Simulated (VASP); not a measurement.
Data:

```
CELL_PARAMETERS angstrom
      2.80490     0.00000     0.00000
      0.00000     3.96672     0.00000
      0.00000     0.00000    26.39838
ATOMIC_POSITIONS crystal
  Pt 0.00000 0.00000 0.31406
  Pt 0.50000 0.50000 0.36718
  Pt 0.00000 0.00000 0.42031
  Pt 0.50000 0.50000 0.47344
  Pt 0.00000 0.00000 0.52656
  Pt 0.50000 0.50000 0.57969
  Pt 0.00000 0.00000 0.63282
  Pt 0.50000 0.50000 0.68594
```

Computed with PBE GGA, VASP's PBE PAW potentials (set 64) (plane waves; VASP). Numerical set-up: PREC = Normal, EDIFF = 1E-5, 400 eV cut-off, 10×7×1 Γ-centred mesh, first-order Methfessel-Paxton smearing of 0.10 eV, potentials Pt.

Q: The ions are relaxed. Which structure does the run end with?

A: 
```
CELL_PARAMETERS angstrom
      2.80490     0.00000     0.00000
      0.00000     3.96672     0.00000
      0.00000     0.00000    26.39838
ATOMIC_POSITIONS crystal
  Pt 0.00000 0.00000 0.31935
  Pt 0.50000 0.50000 0.36393
  Pt 0.00000 0.00000 0.42128
  Pt 0.50000 0.50000 0.47353
  Pt 0.00000 0.00000 0.52647
  Pt 0.50000 0.50000 0.57872
  Pt 0.00000 0.00000 0.63607
  Pt 0.50000 0.50000 0.68065
```

Q: How much energy does the relaxation gain?

A: The energy (σ→0) changes by -25.9 meV/atom, in 10 ionic steps.

```json
[
 {"step": "1", "E(σ→0) (eV)": "-45.9363", "max force (eV/Å)": "0.922", "pressure (GPa)": "-2.63", "volume (Å³)": "293.71"},
 {"step": "2", "E(σ→0) (eV)": "-46.0642", "max force (eV/Å)": "0.589", "pressure (GPa)": "-2.29", "volume (Å³)": "293.71"},
 {"step": "3", "E(σ→0) (eV)": "-46.1367", "max force (eV/Å)": "0.158", "pressure (GPa)": "-1.40", "volume (Å³)": "293.71"},
 {"step": "4", "E(σ→0) (eV)": "-46.1368", "max force (eV/Å)": "0.155", "pressure (GPa)": "-1.45", "volume (Å³)": "293.71"},
 {"step": "5", "E(σ→0) (eV)": "-46.1406", "max force (eV/Å)": "0.073", "pressure (GPa)": "-1.39", "volume (Å³)": "293.71"},
 {"step": "6", "E(σ→0) (eV)": "-46.1415", "max force (eV/Å)": "0.052", "pressure (GPa)": "-1.33", "volume (Å³)": "293.71"},
 {"step": "7", "E(σ→0) (eV)": "-46.1423", "max force (eV/Å)": "0.041", "pressure (GPa)": "-1.27", "volume (Å³)": "293.71"},
 {"step": "8", "E(σ→0) (eV)": "-46.1428", "max force (eV/Å)": "0.066", "pressure (GPa)": "-1.15", "volume (Å³)": "293.71"},
 {"step": "9", "E(σ→0) (eV)": "-46.1434", "max force (eV/Å)": "0.045", "pressure (GPa)": "-1.09", "volume (Å³)": "293.71"},
 {"step": "10", "E(σ→0) (eV)": "-46.1438", "max force (eV/Å)": "0.020", "pressure (GPa)": "-0.87", "volume (Å³)": "293.71"}
]
```

The cell is a thin slab with vacuum, built from Pt (fcc): (110) face.
